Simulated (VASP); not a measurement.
A VASP calculation is set up with these files.

### KPOINTS
```
Automatic mesh
0
Gamma
6 6 4
0 0 0
```

### INCAR
```
SYSTEM = ZrS2
PREC = Accurate
ENCUT = 400
EDIFF = 1E-6
NELM = 100
ALGO = Normal
LREAL = .FALSE.
LASPH = .TRUE.
ISMEAR = 0
SIGMA = 0.05
GGA = PE
LMAXMIX = 4
LWAVE = .FALSE.
LCHARG = .FALSE.
ISIF = 2
```

File POSCAR:
```
ZrS2
1
    1.8300000000    -3.1696530000     0.0000000000
    1.8300000000     3.1696530000     0.0000000000
    0.0000000000     0.0000000000     5.8200000000
Zr S
1 2
Cartesian
  0.0000000000   0.0000000000   0.0000000000
  0.3333330000   0.6666670000   0.2500000000
  0.6666670000   0.3333330000   0.7500000000
```

POTCAR, in this order: Zr_sv S (PBE.64 set). Program: vasp_std.

Output

standard output:
```
 POSCAR found type information on POSCAR ZrS
 POSCAR found :  2 types and       3 ions
 Reading from existing POTCAR
 Reading from existing POTCAR
 LDA part: xc-table for (Slater+PW92), standard interpolation

 -----------------------------------------------------------------------------
|                                                                             |
|           W    W    AA    RRRRR   N    N  II  N    N   GGGG   !!!           |
|           W    W   A  A   R    R  NN   N  II  NN   N  G    G  !!!           |
|           W    W  A    A  R    R  N N  N  II  N N  N  G       !!!           |
|           W WW W  AAAAAA  RRRRR   N  N N  II  N  N N  G  GGG   !            |
|           WW  WW  A    A  R   R   N   NN  II  N   NN  G    G                |
|           W    W  A    A  R    R  N    N  II  N    N   GGGG   !!!           |
|                                                                             |
|     The distance between some ions is very small. Please check the          |
|     nearest-neighbor list in the OUTCAR file.                               |
|     I HOPE YOU KNOW WHAT YOU ARE DOING!                                     |
|                                                                             |
 -----------------------------------------------------------------------------

 POSCAR, INCAR and KPOINTS ok, starting setup
 WAVECAR not read
 entering main loop
       N       E                     dE             d eps       ncg     rms          rms(c)
DAV:   1     0.727927778275E+03    0.72793E+03   -0.15951E+04  3040   0.121E+03
DAV:   2     0.490175851026E+03   -0.23775E+03   -0.23596E+03  3592   0.387E+02
DAV:   3     0.468686416464E+03   -0.21489E+02   -0.21154E+02  3488   0.112E+02
DAV:   4     0.468152324393E+03   -0.53409E+00   -0.53385E+00  3456   0.201E+01
DAV:   5     0.468139763121E+03   -0.12561E-01   -0.12560E-01  3488   0.276E+00    0.663E+03
DAV:   6     0.512549050146E+03    0.44409E+02   -0.20363E+02  3144   0.118E+02    0.269E+03
DAV:   7     0.511296810927E+03   -0.12522E+01   -0.39112E+01  3616   0.564E+01    0.193E+02
DAV:   8     0.511057210416E+03   -0.23960E+00   -0.46975E+00  3032   0.179E+01    0.524E+01
DAV:   9     0.510840432862E+03   -0.21678E+00   -0.24673E+00  3192   0.115E+01    0.178E+02
DAV:  10     0.510874625680E+03    0.34193E-01   -0.56998E-01  3592   0.578E+00    0.559E+01
DAV:  11     0.510873151156E+03   -0.14745E-02   -0.24965E-02  3392   0.140E+00    0.628E+01
DAV:  12     0.510876225807E+03    0.30747E-02   -0.34371E-03  3472   0.572E-01    0.782E+01
DAV:  13     0.510865871253E+03   -0.10355E-01   -0.88589E-02  2656   0.297E+00    0.283E+01
DAV:  14     0.510865725440E+03   -0.14581E-03   -0.38750E-03  3568   0.538E-01    0.198E+01
DAV:  15     0.510866019404E+03    0.29396E-03   -0.10115E-03  3544   0.294E-01    0.544E+00
DAV:  16     0.510865836967E+03   -0.18244E-03   -0.26149E-04  2800   0.131E-01    0.315E-01
DAV:  17     0.510865667915E+03   -0.16905E-03   -0.15593E-04  3328   0.766E-02    0.282E-01
DAV:  18     0.510865636765E+03   -0.31151E-04   -0.22503E-05  3312   0.325E-02    0.186E-01
DAV:  19     0.510865623875E+03   -0.12890E-04   -0.13111E-05  2616   0.225E-02    0.562E-02
DAV:  20     0.510865623283E+03   -0.59232E-06   -0.57879E-07  2896   0.504E-03
   1 F= 0.51086562E+03 E0= 0.51086735E+03  d E =-.344585E-02
```

### OUTCAR
```
------------------------ aborting loop because EDIFF is reached ----------------------------------------
  FORCE on cell =-STRESS in cart. coord.  units (eV):
  Direction    XX          YY          ZZ          XY          YZ          ZX
  --------------------------------------------------------------------------------------
  Total      332.5187914    610.8426235    493.6783152    104.9242956    -23.3032680    396.4817715
  in kB     7890.6173939  14495.1971277  11714.9069531   2489.8366450   -552.9827992   9408.4486162
  external PRESSURE =   11366.9071582 kB  Pullay stress =       0.0000000 kB
  volume of cell :       67.52
      direct lattice vectors                 reciprocal lattice vectors
     1.830000000 -3.169653000  0.000000000     0.273224044 -0.157745974  0.000000000
     1.830000000  3.169653000  0.000000000     0.273224044  0.157745974  0.000000000
     0.000000000  0.000000000  5.820000000     0.000000000  0.000000000  0.171821306
 POSITION                                       TOTAL-FORCE (eV/Angst)
 -----------------------------------------------------------------------------------
      0.00000      0.00000      0.00000      -444.816047   -725.315271   -373.899195
      2.16333     -2.50299      0.25000      -125.821371   1130.558831   -439.740415
      0.66667      0.33333      0.75000       570.637418   -405.243560    813.639610
 -----------------------------------------------------------------------------------
    total drift:                                0.000338      0.002716     -0.001672
  FREE ENERGIE OF THE ION-ELECTRON SYSTEM (eV)
  ---------------------------------------------------
  free  energy   TOTEN  =       510.8656232828 eV

  energy  without entropy=      510.8690691280  energy(sigma->0) =      510.86734621
```
(Selected blocks of OUTCAR.)

**Question.** Read input and log: which fault does this run have?
A. one atom is typed twice, on or next to the same site
B. fractional coordinates stand under the word Cartesian
C. the lattice vectors carry noise near SYMPREC
D. ENCUT is too low for a cell relaxation, so Pulay stress biases the volume

**Answer.** B, fractional coordinates stand under the word Cartesian. The run ends without an error. Against the sound run, the energy per atom (σ→0) rises by 177.418 eV/atom; the pressure increases by 1135.20 GPa; the largest force rises by 1219.531 eV/Å; the band gap drops by 0.80 eV.

To mend it, correct POSCAR.
POSCAR:
```
ZrS2
1
    1.8300000000    -3.1696530000     0.0000000000
    1.8300000000     3.1696530000     0.0000000000
    0.0000000000     0.0000000000     5.8200000000
Zr S
1 2
Direct
  0.0000000000   0.0000000000   0.0000000000
  0.3333330000   0.6666670000   0.2500000000
  0.6666670000   0.3333330000   0.7500000000
```
The mended run (PBE GGA, plane waves, VASP's PBE PAW potentials (set 64)) converges, and its OSZICAR ends with
```
   1 F= -.21387084E+02 E0= -.21387084E+02  d E =-.158644E-10
```

The compound is ZrS2 in the 1T layered structure. The cell was not relaxed at this level.
